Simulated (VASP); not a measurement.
# Ni5C2 in VASP: settings compared, part 2 of 2

VASP 6.6.1. Earlier steps stand in the parts before.

**3. Single point, PBE, collinear spin, ferromagnetic start**

The input, INCAR:

```
SYSTEM = Ni5C2
PREC = Accurate
ENCUT = 520
EDIFF = 1E-7
ISMEAR = -1
SIGMA = 0.05
LREAL = .FALSE.
LASPH = .TRUE.
NELM = 120
ALGO = Fast
ISIF = 2
LWAVE = .FALSE.
LCHARG = .FALSE.
ISPIN = 2
MAGMOM = 1 1 1 1 1 0 0
LORBIT = 11
LMAXMIX = 4
GGA = PE
NBANDS = 42
```

The input, KPOINTS:

```
Automatic mesh
0
G
  12 12 1
  0 0 0
```

The input, POSCAR:

```
Ni5C2
1.0
    2.4920000000      0.0000000000      0.0000000000
   -1.2460000000      2.1581353062      0.0000000000
    0.0000000000      0.0000000000     23.2560000000
Ni C
5 2
Direct
    0.0000000000      0.0000000000      0.2794977640
    0.3333333333      0.6666666667      0.3669590643
    0.6666666667      0.3333333333      0.4544203646
    0.0000000000      0.0000000000      0.5418816649
    0.3333333333      0.6666666667      0.6293429653
    0.3333333333      0.6666666667      0.7205022360
    0.6666666667      0.3333333333      0.7205022360
```

Potentials or basis: VASP PAW PBE potentials, release 64 (Ni, C).

Started as:

```sh
> cat potpaw_PBE.64/Ni/POTCAR potpaw_PBE.64/C/POTCAR > POTCAR
> mpirun -np 1 vasp_std > vasp.out
```

Run time: 20 min. Hardware: 1 thread of AMD EPYC 7R43 (Zen 3), shared host; peak memory 0.35 GiB.

It converged, with:

* Free energy: -44.4985 eV
* Largest force: 0.175 eV/Å
* Band gap on the k mesh: none (metal or under the smearing width)
* Net moment: 3.24 μB per cell
* Site moments: Ni +0.70, +0.71, +0.67, +0.65, +0.55; C -0.02, +0.03 μB
* Valence electrons inside the program's atomic spheres: Ni 9.17, 9.29, 9.30, 9.32; C 2.64, 2.60

Forces on the atoms (eV/Å):
```
Ni   0.000  0.000  0.175
Ni   0.000  0.000 -0.124
Ni   0.000  0.000  0.011
Ni   0.000  0.000  0.002
Ni   0.000  0.000 -0.135
C    0.000  0.000  0.080
C    0.000  0.000 -0.009
```

Levels at points of the mesh, in eV from the Fermi level:
Spin up:
| k point | band 29 | band 30 | band 31 | band 32 | band 33 | band 34 |
| --- | --- | --- | --- | --- | --- | --- |
| (0.00, 0.00, 0.00) | -1.07 | -0.80 | -0.80 | -0.66 | -0.66 | -0.13 |
| (0.50, 0.00, 0.00) | -0.43 | -0.11 | 0.94 | 1.84 | 2.37 | 2.56 |
Spin down:
| k point | band 24 | band 25 | band 26 | band 27 | band 28 | band 29 |
| --- | --- | --- | --- | --- | --- | --- |
| (0.00, 0.00, 0.00) | -0.71 | -0.71 | -0.65 | -0.65 | -0.44 | -0.44 |
| (0.50, 0.00, 0.00) | 0.06 | 0.17 | 0.20 | 0.25 | 0.33 | 0.36 |

**4. Single point, PBE+D3(BJ), collinear spin, ferromagnetic start**

INCAR, as its differences from that of step 3:

```diff
@@ -18,2 +18,3 @@
 GGA = PE
+IVDW = 12
 NBANDS = 42
```

KPOINTS is that of step 3.

POSCAR is that of step 3.

Started as:

```sh
> cat potpaw_PBE.64/Ni/POTCAR potpaw_PBE.64/C/POTCAR > POTCAR
> mpirun -np 1 vasp_std > vasp.out
```

Wall time 20 min (1 thread of AMD EPYC 7R43 (Zen 3), shared host); peak memory 0.37 GiB.

It converged, with:

* Free energy: -46.7253 eV
* Largest force: 0.255 eV/Å
* Band gap on the k mesh: none (metal or under the smearing width)
* Net moment: 3.24 μB per cell
* Site moments: Ni +0.70, +0.71, +0.67, +0.65, +0.55; C -0.02, +0.03 μB
* Valence electrons inside the program's atomic spheres: Ni 9.17, 9.29, 9.30, 9.32; C 2.64, 2.60
* Dispersion energy per atom: -0.318 eV

Forces in eV/Å, atoms in the order of the input:
```
Ni   0.000  0.000  0.253
Ni   0.000  0.000 -0.003
Ni   0.000  0.000  0.019
Ni   0.000  0.000 -0.028
Ni   0.000  0.000 -0.255
C    0.000  0.000  0.026
C    0.000  0.000 -0.012
```

Levels at points of the mesh, in eV from the Fermi level:
Spin up:
```
           k point  band 29  band 30  band 31  band 32  band 33  band 34
(0.00, 0.00, 0.00)    -1.07    -0.80    -0.80    -0.66    -0.66    -0.13
(0.50, 0.00, 0.00)    -0.43    -0.11     0.94     1.84     2.37     2.56
```
Spin down:
```tsv
k point	band 23	band 24	band 25	band 26	band 27	band 28	band 29	band 30
(0.00, 0.00, 0.00)	-1.32	-0.71	-0.71	-0.65	-0.65	-0.44	-0.44	-0.11
(0.50, 0.00, 0.00)	0.00	0.06	0.17	0.20	0.25	0.33	0.36	0.44
```

**5. Single point, PBE+D4, collinear spin, ferromagnetic start**

INCAR, as its differences from that of step 4:

```diff
@@ -18,3 +18,3 @@
 GGA = PE
-IVDW = 12
+IVDW = 13
 NBANDS = 42
```

KPOINTS is that of step 4.

POSCAR is that of step 4.

Started as:

```sh
> cat potpaw_PBE.64/Ni/POTCAR potpaw_PBE.64/C/POTCAR > POTCAR
> mpirun -np 1 vasp_std > vasp.out
```

It took 20 min on 1 thread of AMD EPYC 7R43 (Zen 3), shared host; peak memory 0.35 GiB.

The run converged. Its results:

```
Free energy                                           : -46.8327 eV
Largest force                                         : 0.437 eV/Å
Band gap on the k mesh                                : none (metal or under the smearing width)
Net moment                                            : 3.24 μB per cell
Site moments                                          : Ni +0.70, +0.71, +0.67, +0.65, +0.55; C -0.02, +0.03 μB
Valence electrons inside the program's atomic spheres : Ni 9.17, 9.29, 9.30, 9.32; C 2.64, 2.60
Dispersion energy per atom                            : -0.333 eV
```

Forces on the atoms (eV/Å):
```
Ni   0.000  0.000  0.251
Ni   0.000  0.000 -0.004
Ni   0.000  0.000  0.008
Ni   0.000  0.000 -0.015
Ni   0.000  0.000 -0.437
C    0.000  0.000  0.036
C    0.000  0.000  0.161
```

Levels at points of the mesh, in eV from the Fermi level:
Spin up:
```
           k point  band 28  band 29  band 30  band 31  band 32  band 33  band 34  band 35
(0.00, 0.00, 0.00)    -1.07    -1.07    -0.80    -0.80    -0.66    -0.66    -0.13     2.29
(0.50, 0.00, 0.00)    -0.47    -0.43    -0.11     0.94     1.84     2.37     2.56     3.24
```
Spin down:
```tsv
k point	band 23	band 24	band 25	band 26	band 27	band 28	band 29	band 30
(0.00, 0.00, 0.00)	-1.32	-0.71	-0.71	-0.65	-0.65	-0.44	-0.44	-0.11
(0.50, 0.00, 0.00)	0.00	0.06	0.17	0.20	0.25	0.33	0.36	0.44
```

**6. Single point, PBE+TS, collinear spin, ferromagnetic start**

INCAR, as its differences from that of step 5:

```diff
@@ -18,3 +18,3 @@
 GGA = PE
-IVDW = 13
+IVDW = 2
 NBANDS = 42
```

KPOINTS is that of step 5.

POSCAR is that of step 5.

Potentials or basis: VASP PAW PBE potentials, release 64 (Ni, C).

Started as:

```sh
> cat potpaw_PBE.64/Ni/POTCAR potpaw_PBE.64/C/POTCAR > POTCAR
> mpirun -np 1 vasp_std > vasp.out
```

OUTCAR:

```text
SYSTEM = Ni5C2
   PREC = Accurate
   ENCUT = 520
   EDIFF = 1E-7
   ISMEAR = -1
   LREAL = .FALSE.
   LASPH = .TRUE.
   NELM = 120
   ISIF = 2
   ISPIN = 2
   LORBIT = 11
   GGA = PE
   IVDW = 2
  IVDW =   2

 ion  position               nearest neighbor table
   1  0.000  0.000  0.279-   2 2.49   2 2.49   2 2.49
   2  0.333  0.667  0.367-   3 2.49   1 2.49   3 2.49   1 2.49   1 2.49   3 2.49
   3  0.667  0.333  0.454-   2 2.49   2 2.49   4 2.49   4 2.49   4 2.49   2 2.49
   4  0.000  0.000  0.542-   3 2.49   3 2.49   3 2.49   5 2.49   5 2.49   5 2.49
   5  0.333  0.667  0.629-   6 2.12   4 2.49   4 2.49   4 2.49   7 2.56   7 2.56   7 2.56
   6  0.333  0.667  0.721-   7 1.44   7 1.44   7 1.44   5 2.12
   7  0.667  0.333  0.721-   6 1.44   6 1.44   6 1.44   5 2.56   5 2.56   5 2.56
[... 1930 lines left out ...]
      1.24600      0.71938     10.56800         0.000000      0.000000      0.029519
      0.00000      0.00000     12.60200         0.000000     -0.000000     -0.104604
     -0.00000      1.43876     14.63600        -0.000000     -0.000000     -0.452389
     -0.00000      1.43876     16.75600        -0.000000      0.000000      0.051383
      1.24600      0.71938     16.75600         0.000000     -0.000000     -0.088761
 -----------------------------------------------------------------------------------
    total drift:                                0.000001     -0.000001     -0.000621

  FREE ENERGIE OF THE ION-ELECTRON SYSTEM (eV)
  ---------------------------------------------------
  free  energy   TOTEN  =       -48.3993309937 eV

  energy  without entropy=      -48.3178819195  energy(sigma->0) =      -48.35860646

 total charge

# of ion       s       p       d       tot
------------------------------------------
    1        0.488   0.379   8.299   9.166
    2        0.492   0.492   8.307   9.291
    3        0.497   0.495   8.307   9.299
    4        0.493   0.499   8.303   9.296
    5        0.465   0.471   8.387   9.323
    6        0.850   1.789   0.000   2.639
    7        0.855   1.750   0.000   2.605
--------------------------------------------------
tot          4.140   5.875  41.603  51.618

 magnetization (x)

# of ion       s       p       d       tot
------------------------------------------
    1       -0.004  -0.022   0.726   0.700
    2       -0.007  -0.025   0.742   0.711
    3       -0.005  -0.024   0.698   0.669
    4       -0.005  -0.020   0.674   0.649
    5       -0.004  -0.019   0.569   0.545
    6       -0.001  -0.017   0.000  -0.019
    7        0.003   0.030   0.000   0.033
--------------------------------------------------
tot         -0.023  -0.097   3.409   3.289
```

OSZICAR:

```text
N       E                     dE             d eps       ncg     rms          rms(c)
DAV:   1     0.467152889633E+03    0.46715E+03   -0.26000E+04  3192   0.162E+03
DAV:   2     0.366882191070E+01   -0.46348E+03   -0.42955E+03  3268   0.355E+02
DAV:   3    -0.488329383149E+02   -0.52502E+02   -0.49021E+02  3690   0.144E+02
[... 40 lines left out ...]
RMM:  44    -0.444984887853E+02   -0.19215E-05   -0.31102E-08  2259   0.573E-04    0.124E-03
RMM:  45    -0.444984902698E+02   -0.14845E-05   -0.28752E-08  2229   0.480E-04    0.589E-04
RMM:  46    -0.444984910126E+02   -0.74275E-06   -0.11696E-08  1675   0.331E-04    0.293E-04
RMM:  47    -0.444984914636E+02   -0.45107E-06   -0.12894E-08  1574   0.318E-04    0.112E-04
RMM:  48    -0.444984916413E+02   -0.17772E-06   -0.30715E-09  1413   0.277E-04    0.214E-04
RMM:  49    -0.444984917270E+02   -0.85616E-07   -0.13513E-09  1246   0.254E-04
   1 F= -.48399331E+02 E0= -.48358606E+02  d E =-.814491E-01  mag=     3.2356
```

Run time: 20 min. Hardware: 1 thread of AMD EPYC 7R43 (Zen 3), shared host; peak memory 0.36 GiB.

Results:

```
Free energy                                           : -48.3993 eV
Largest force                                         : 0.452 eV/Å
Band gap on the k mesh                                : none (metal or under the smearing width)
Net moment                                            : 3.24 μB per cell
Site moments                                          : Ni +0.70, +0.71, +0.67, +0.65, +0.55; C -0.02, +0.03 μB
Valence electrons inside the program's atomic spheres : Ni 9.17, 9.29, 9.30, 9.32; C 2.64, 2.60
Hirshfeld charges                                     : Ni -0.01, +0.00, -0.00, +0.05; C -0.04, -0.00 e
Dispersion energy per atom                            : -0.557 eV
```

Forces on the atoms (eV/Å):
```
Ni   0.000  0.000  0.449
Ni   0.000  0.000  0.116
Ni   0.000  0.000  0.030
Ni   0.000  0.000 -0.105
Ni   0.000  0.000 -0.452
C    0.000  0.000  0.051
C    0.000  0.000 -0.089
```

Caveat: atom-pairwise D2, TS and ULG terms overbind metals.

**7. The runs side by side**

```tsv
level	potentials or basis	gap on the mesh (eV)	moment (μB)	largest force (eV/Å)
LDA	VASP PAW LDA potentials, release 64 (Ni, C)	none	2.75	0.74
PBE	VASP PAW PBE potentials, release 64 (Ni, C)	none	3.24	0.18
PBE+D3(BJ)	VASP PAW PBE potentials, release 64 (Ni, C)	none	3.24	0.25
PBE+D4	VASP PAW PBE potentials, release 64 (Ni, C)	none	3.24	0.44
PBE+TS	VASP PAW PBE potentials, release 64 (Ni, C)	none	3.24	0.45
```

Alike in all rows: task single point; spin collinear, ferromagnetic start; cell as given; k mesh 12 × 12 × 1; cutoff (eV) 520; smearing fermi-dirac 0.05 eV.

Caveats: atom-pairwise D2, TS and ULG terms overbind metals (some runs).

Total energies depend on the potentials used, so only differences within one code and one set of settings carry meaning.
